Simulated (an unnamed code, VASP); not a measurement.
# NiCl2 (2H NiCl2 monolayer) in two plane-wave programs

Wanted: the spread between two codes on one cell, functional and k mesh. Of the first pair: The structure shown is the end of the unnamed-code relaxation below.

Program: the unnamed code. Level of theory: plane waves, with VASP 6.6.1 beside it; PBE, DFT+U. Results are calculated unless marked as measured.

## Step 1: The structure

The cell holds 3 atoms: 1 Ni and 2 Cl. Cell: a = 3.388 Å, b = 3.388 Å, c = 15.930 Å, α = 90.0°, β = 90.0°, γ = 120.0°. As first built, before any earlier steps moved the atoms or strained the cell (in the runner's words): own sheet built from covalent radii; start for a relaxation. Vacuum lies along c.

## Step 2: unnamed code: relaxation, PBE, DFT+U

The unnamed code runs on its default PAW (the set named soft_2) files.

This run makes the geometry at which the two programs are then compared.

The input, input.yaml:

```yaml
crystal:
  lattice:
    - [3.3876701717, 0.0, 0.0]
    - [-1.6938350858, 2.9338084283, 0.0]
    - [0.0, 0.0, 15.93]
  atoms:
    - { symbol: Ni, position: [0.0, 0.0, 0.5], spin: 2.0 }
    - { symbol: Cl, position: [0.3333333333, 0.6666666667, 0.594326133] }
    - { symbol: Cl, position: [0.3333333333, 0.6666666667, 0.405673867] }
magnetization:
  spin_polarized: true
kpoints:
  mp_grid: { grid: [8, 8, 1] }
scf:
  occupations: { method: fermi_dirac, width: 0.05 }
  max_iter: 100
hamiltonian:
  xc: pbe
  hubbard: { sites: [{ species: Ni, l: d, u_eff: 3.0 }] }
relax:
  adjacent_minimum: "off"
  f_tol: 0.01
  max_steps: 60
  cell: { fix: [c, alpha, beta] }
```

Run with:

```
dft run input.yaml --threads 4 --pin off --max-ram 10240MiB --backend cpu --events-out ev --progress --plain --runs-dir out
```

Numbers of over 12 decimals in the logs are rounded to 6 here.

The log of the run:

```text
Ni: projections on atomic orbitals take those of the free atom [Ne] 3s2 3p6 3d8 4s2, of charge +0.00 (hamiltonian.pseudopotentials.projection_atoms); the dataset's partial waves leave at most 1.6e-6 of an orbital's norm unspanned inside its sphere
Cl: projections on atomic orbitals take those of the free atom [Ne] 3s2 3p5, of charge +0.00 (hamiltonian.pseudopotentials.projection_atoms); the dataset's partial waves leave at most 2.1e-7 of an orbital's norm unspanned inside its sphere
Engine: dft, aarch64-unknown-linux-gnu
Pseudopotentials: kind: paw
Pseudopotential: Ni, paw, valence charge 18, recommended cutoff 420 eV (normal), Ni.paw
Pseudopotential: Cl, paw, valence charge 7, recommended cutoff 420 eV (normal), Cl.paw
Functional definition: PBE
  parameter kappa = 0.804
  parameter beta = 0.066725
  exchange = pbe_x(kappa = kappa, mu = beta*pi^2/3)
  correlation = pbe_c(beta = beta)
Crystal: 3 atoms, lattice volume = 158.325 Å³
Basis set: ecut = 420 eV, 3137 PW (Γ), exchange–correlation on 48×48×216 points (8 copies of the dense FFT grid, shifted against one another)
Bands: 21, of which v1, the nominal top of the filled ones, is band 16 counted from 1 (15 counted from 0)
Symmetry: 12 space group operations
Space group: P-6m2 (ITA 187), of the structure as read, at distance tolerance 5.4e-5 Å
Magnetic group: BNS 187.209 (UNI 1439), of the structure as read, at distance tolerance 5.4e-5 Å
k-points: 10 of 64 (time reversal used)
Non-local potential: Ni, projectors of the file, l = 0: 3, l = 1: 2, l = 2: 3, l = 3: 1
Non-local potential: Cl, projectors of the file, l = 0: 2, l = 1: 2, l = 2: 2
PAW form: soft (Blöchl's): semilocal exchange-correlation on the pseudo side does not see the compensation charge
PAW one-centre angular grid: Ni, 590 points (default); XC on 64 Gauss nodes
PAW one-centre angular grid: Cl, 110 points (default); XC on 64 Gauss nodes
Initial density: superposition of atomic densities (neutral atoms: chi_scale 0, normalization atom)
Starting moments: Σ|m| = 2 μB on 1 of 3 sites
Initial wavefunctions: pseudopotential atomic-orbital guess
Functional: x = pbe(κ = 0.804, μ = 0.219515), c = pbe(β = 0.066725)
SCF iter   1: F=—  HF=-7998.097474 eV  |F-HF|=—  |Δ(HF+E_count)|=         —  Δρ=5.77e-2 (↑1.15e-2 ↓5.77e-2)  dr2=3.63e0  dr2_m=1.25e0  M=1.999 μB ∫|m|=2.026 μB  β_m=0.30  ethr=3.10e-3  ⟨swp⟩=9.2  Hψ=2505  notcnv=0
preconditioner: auto → none  [metal: Δε(μ)=0.110 eV  Ē_g=10.798 eV  σ=0.050 eV  W_gap=0.45  n_scr=10 (ndim 8)  ℏωp=14.5 eV  f_vac=0.613  D(μ)=2.50/eV (n_scr^D=8)  sad-step TF]
SCF iter   2: F=—  HF=-7998.354372 eV  |F-HF|=—  |Δ(HF+E_count)|=   2.57e-1  Δρ=3.08e-2 (↑1.27e-2 ↓3.08e-2)  dr2=8.31e-1  dr2_m=3.46e-1  M=2.000 μB ∫|m|=2.061 μB  β_m=0.30  ethr=3.10e-3  ⟨swp⟩=2.9  Hψ=1021  notcnv=0
SCF iter   3: F=—  HF=-7998.620254 eV  |F-HF|=—  |Δ(HF+E_count)|=   2.66e-1  Δρ=2.18e-2 (↑5.72e-3 ↓2.18e-2)  dr2=1.69e-1  dr2_m=1.88e-1  M=2.000 μB ∫|m|=2.059 μB  β_m=0.30  ethr=2.60e-3  ⟨swp⟩=2.0  Hψ=789  notcnv=0
SCF iter   4: F=—  HF=-7998.814560 eV  |F-HF|=—  |Δ(HF+E_count)|=   1.94e-1  Δρ=1.56e-2 (↑7.70e-3 ↓1.56e-2)  dr2=3.85e-1  dr2_m=1.35e-1  M=2.000 μB ∫|m|=2.059 μB  β_m=0.30  ethr=5.29e-4  ⟨swp⟩=2.9  Hψ=908  notcnv=0
SCF iter   5: F=—  HF=-7998.863293 eV  |F-HF|=—  |Δ(HF+E_count)|=   4.87e-2  Δρ=8.51e-3 (↑4.84e-3 ↓8.51e-3)  dr2=2.84e-2  dr2_m=5.82e-2  M=2.000 μB ∫|m|=2.069 μB  β_m=1.00  ethr=5.29e-4  ⟨swp⟩=2.4  Hψ=724  notcnv=0
SCF iter   6: F=—  HF=-7998.920911 eV  |F-HF|=—  |Δ(HF+E_count)|=   5.76e-2  Δρ=4.43e-3 (↑1.71e-3 ↓4.43e-3)  dr2=5.38e-2  dr2_m=2.78e-3  M=2.000 μB ∫|m|=2.084 μB  β_m=1.00  ethr=8.86e-5  ⟨swp⟩=2.0  Hψ=928  notcnv=0
SCF iter   7: F=—  HF=-7998.959649 eV  |F-HF|=—  |Δ(HF+E_count)|=   3.87e-2  Δρ=2.29e-3 (↑1.90e-3 ↓2.29e-3)  dr2=2.79e-2  dr2_m=6.00e-5  M=2.000 μB ∫|m|=2.083 μB  β_m=1.00  ethr=8.86e-5  ⟨swp⟩=2.3  Hψ=662  notcnv=0
SCF iter   8: F=—  HF=-7998.980433 eV  |F-HF|=—  |Δ(HF+E_count)|=   2.08e-2  Δρ=9.41e-4 (↑9.41e-4 ↓3.40e-4)  dr2=8.09e-4  dr2_m=3.73e-4  M=2.000 μB ∫|m|=2.081 μB  β_m=0.30  ethr=8.71e-5  ⟨swp⟩=2.2  Hψ=683  notcnv=0
Mixer restart at iter 8: flushing history
spin-set hold released at iteration 8 (site moments contracting): the magnetisation degrees of freedom join the quasi-Newton model from the next iteration; the mixer history was flushed
SCF iter   9: F=—  HF=-7998.992418 eV  |F-HF|=—  |Δ(HF+E_count)|=   1.20e-2  Δρ=4.87e-4 (↑4.87e-4 ↓3.53e-4)  dr2=1.92e-4  dr2_m=1.02e-4  M=2.000 μB ∫|m|=2.080 μB  β_m=0.65  ethr=2.53e-6  ⟨swp⟩=2.0  Hψ=870  notcnv=0
[...]
SCF 1 converged in 21 iterations: F = -7999.005726 eV  dr2 = 3.42e-9
  greatest PAW one-centre occupation: 1.002 electrons in one spin orbital (limit 2), on the Ni atom at site 0 (counted from 0), in its partial waves of l = 1
relax step   1: F+E_penalty+E_count = -7999.00572614 eV  Δ(F+E_penalty+E_count) = +0.000e0 eV  max|allowed force component| = 9.113e-4 eV/Å  Δτ_max = 0.0000 Å  P = +0.001 GPa  Ω = 158.325 Å³  fix = [c, alpha, beta]  reactions: c +0.003 GPa  (21 SCF iters, dr2 threshold 1.00e-7 eV, accepted)
Initial density: handed on by an earlier stage of this run
Starting moments: Σ|m| = 2 μB on 1 of 3 sites; this step starts from the density that it was given
Initial wavefunctions: pseudopotential atomic-orbital guess (no wavefunctions were taken with the density)
iter 1 solved again at ethr=2.88e-6 eV; its pass at ethr=3.10e-3 eV (dr2=9.21e-4 eV) is discarded
SCF iter   1: F=—  HF=-7999.005732 eV  |F-HF|=—  |Δ(HF+E_count)|=         —  Δρ=2.69e-6 (↑2.10e-6 ↓2.69e-6)  dr2=2.27e-8  dr2_m=1.72e-9  M=2.000 μB ∫|m|=2.077 μB  β_m=0.30  ethr=2.88e-6  ⟨swp⟩=3.0  Hψ=3744  notcnv=0
eigensolver tolerance schedule: the retry pair's looser diagonalisation over-reported the residual by 40601.83 of it (diagonalisation noise at an unbounded share of the residual, at the tolerance the schedule requests for it); recorded, not acted on — ethr = c·dr2/N_el stays at c = 1.0e-1
preconditioner: auto → none  [insulator: Δε(μ)=1.081 eV  Ē_g=10.888 eV  σ=0.050 eV  W_gap=1.00  n_scr=10 (ndim 8)  ℏωp=14.5 eV  f_vac=0.618  D(μ)=0.00/eV (n_scr^D=0)  ε∞_Penn≈2.8]
SCF iter   2: F=—  HF=-7999.005726 eV  |F-HF|=—  |Δ(HF+E_count)|=   5.92e-6  Δρ=4.86e-6 (↑1.48e-6 ↓4.86e-6)  dr2=6.28e-8  dr2_m=5.11e-9  M=2.000 μB ∫|m|=2.077 μB  β_m=0.30  ethr=7.09e-11  ⟨swp⟩=4.1  Hψ=1213  notcnv=0
SCF iter   3: F=—  HF=-7999.005726 eV  |F-HF|=—  |Δ(HF+E_count)|=   8.01e-9  Δρ=1.57e-6 (↑5.52e-7 ↓1.57e-6)  dr2=3.86e-9  dr2_m=1.14e-9  M=2.000 μB ∫|m|=2.077 μB  β_m=0.64  ethr=7.09e-11  ⟨swp⟩=2.0  Hψ=560  notcnv=0
SCF iter   4: F=—  HF=-7999.005726 eV  |F-HF|=—  |Δ(HF+E_count)|=   1.56e-9  Δρ=4.57e-7 (↑4.57e-7 ↓3.21e-7)  dr2=8.19e-10  dr2_m=1.70e-10  M=2.000 μB ∫|m|=2.077 μB  β_m=0.63  ethr=1.21e-11  ⟨swp⟩=2.0  Hψ=640  notcnv=0
SCF iter   5: F=—  HF=-7999.005726 eV  |F-HF|=—  |Δ(HF+E_count)|=  3.02e-10  Δρ=4.87e-7 (↑3.40e-7 ↓4.87e-7)  dr2=5.45e-10  dr2_m=2.93e-11  M=2.000 μB ∫|m|=2.077 μB  β_m=0.53  ethr=2.56e-12  ⟨swp⟩=2.0  Hψ=640  notcnv=0
SCF iter   6: F=—  HF=-7999.005726 eV  |F-HF|=—  |Δ(HF+E_count)|=  6.28e-11  Δρ=2.45e-7 (↑1.68e-7 ↓2.45e-7)  dr2=1.83e-10  dr2_m=4.60e-12  M=2.000 μB ∫|m|=2.077 μB  β_m=0.61  ethr=1.70e-12  ⟨swp⟩=2.0  Hψ=610  notcnv=0
SCF iter   7: F=—  HF=-7999.005726 eV  |F-HF|=—  |Δ(HF+E_count)|=  1.09e-11  Δρ=1.79e-7 (↑1.06e-7 ↓1.79e-7)  dr2=8.97e-11  dr2_m=2.53e-12  M=2.000 μB ∫|m|=2.077 μB  β_m=0.61  ethr=1.00e-12  ⟨swp⟩=1.0  Hψ=420  notcnv=0
SCF iter   8: F=—  HF=-7999.005726 eV  |F-HF|=—  |Δ(HF+E_count)|=  1.82e-11  Δρ=1.06e-7 (↑6.30e-8 ↓1.06e-7)  dr2=3.08e-11  dr2_m=8.53e-13  M=2.000 μB ∫|m|=2.077 μB  β_m=0.75  ethr=1.00e-12  ⟨swp⟩=1.0  Hψ=420  notcnv=0
SCF iter   9: F=-7999.005726 eV  HF=-7999.005726 eV  |F-HF|=5.46e-12  |Δ(HF+E_count)|=  1.82e-12  Δρ=4.60e-8 (↑2.85e-8 ↓4.60e-8)  dr2=5.65e-12  dr2_m=1.63e-13  M=2.000 μB ∫|m|=2.077 μB  ethr=1.00e-12  ⟨swp⟩=5.5  Hψ=1706  notcnv=0
SCF 2 converged in 9 iterations: F = -7999.005726 eV  dr2 = 5.65e-12
relax step   2: F+E_penalty+E_count = -7999.00572614 eV  Δ(F+E_penalty+E_count) = -3.163e-9 eV  max|allowed force component| = 8.975e-4 eV/Å  Δτ_max = 0.0000 Å  P = +0.001 GPa  Ω = 158.325 Å³  fix = [c, alpha, beta]  reactions: c +0.003 GPa  stress off target by 5.99e-4 GPa on what of the cell is left free  SCF on the basis re-selected at this cell (its energy is not comparable with the rows above)  (9 SCF iters)
basis re-selected at this cell: Δ(F+E_penalty+E_count) = -3.163e-9 eV, ΔP = -0.000 GPa vs the last step (what re-selecting the basis moved, of the pressure what is left beyond the Pulay correction that the steps carried, after the strain that the cell walked since its last selection, with what the two solves' SCF thresholds leave and, on support functions, any second-order correction that the steps lacked; it is no m [...]
SCF converged after 9 iterations
Magnetization: 2.0000 μB (17.0000 up, 15.0000 down)
Absolute magnetization: 2.0729 μB (∫|ρ↑−ρ↓|, with the PAW one-centre terms)
Spin contamination: 0.0028 ħ² per cell (⟨S²⟩ above its minimum at these occupations)
Per-site moments (μB) at R_I (Å): [(1.543376, 1.017403), (0.188864, 1.017403), (0.188864, 1.017403)]
Free energy (F): -7999.005726 eV
Harris-Foulkes:  -7999.005726 eV  (|F-HF|=5.46e-12)
Internal energy: -7999.005724 eV  (E = F + TS)
E sigma→0 (E₀):  -7999.005725 eV
Entropy (-TS):   -0.000002 eV (-0.001 meV/atom)
Fermi energy:    -1.871932 eV
--- Per-component energies (eV) ---
  E_band       = -776.236525
  E_kinetic    = 596.763545
  E_local      = -19451.604769  (includes V_loc(G=0)·N_el)
  E_nonlocal   = 700.427693
  E_hartree    = 9131.454275
  E_xc         = -295.148362
  E_vxc        = -348.158736  (∫ρ·V_xc dr)
  E_hubbard    = 0.602405  (on-site DFT+U / exact-exchange correction)
  E_vhub       = -11.454858  (the Hubbard potential's part of the band-sum identity)
  E_paw        = -2952.252427  (= ΣΔE_a)
  E_vpaw       = -525.118912  (= ΣTr[D̂ρ^β])
  E_aug_tail   = 0.000694  (compensation charges beyond the density's cutoff)
  E_ewald      = 4270.751222
  E_smearing   = -0.000002  (= −TS)
  E_closure    = 0.000000  (closes the sum)
  Σ components = -7999.005726   (vs F -7999.005726, Δ=0.00e0)
--- Forces (eV/Å), atoms counted from 1 ---
  atom   1  Ni     0.00000000     0.00000000    -0.00000000
  atom   2  Cl     0.00000000     0.00000000     0.00089755
  atom   3  Cl     0.00000000     0.00000000    -0.00089755
  max |Σ_I F_I| component: 8.33e-17 eV/Å
--- Stress (GPa, compression-positive) ---
        0.000599      -0.000000       0.000000
       -0.000000       0.000599      -0.000000
        0.000000      -0.000000       0.002587
  P = ⅓ Tr σ = 0.0013 GPa (0.013 kbar)
Occupation matrices written to <dir>
--- Relaxed structure (1 steps of the walk, 1 accepted, 1 SCFs on fresh bases) ---
  F+E_penalty+E_count = -7999.00572614 eV   max|allowed force component| = 8.975e-4 eV/Å   (the final SCF, on the basis selected at the relaxed cell)
  cell:  # Å, volume = 158.3247 Å³
    - [3.387670, -2.8867532148089272e-11, 0.0]
    - [-1.693835, 2.933808, 0.0]
    - [0.0, 0.0, 15.93]
  atoms:
    - { symbol: Ni, position: [0.0, -2.8783559898885975e-17, 0.5] }
    - { symbol: Cl, position: [0.333333, 0.666667, 0.594326] }
    - { symbol: Cl, position: [0.333333, 0.666667, 0.405673867] }
```

Wall time 6 s (4 threads of Arm Neoverse V1, shared host); peak memory 0.38 GiB.

[end of part 1 of 3]

[Lines on the potential files, build, host, timing and source positions are cut from VASP's logs without a mark.]

[Logs are printed without paths, hosts, clocks, repeated set-up lines and the standing remarks that a program may print on its own settings, such as how far it seeks lower states.]

[Hosts, paths, dates, database ids (printed as entryN), source tags and the programs' standing remarks are cut or masked in the printed files.]

[VASP runs that did not converge can be left out without a line of their own.]
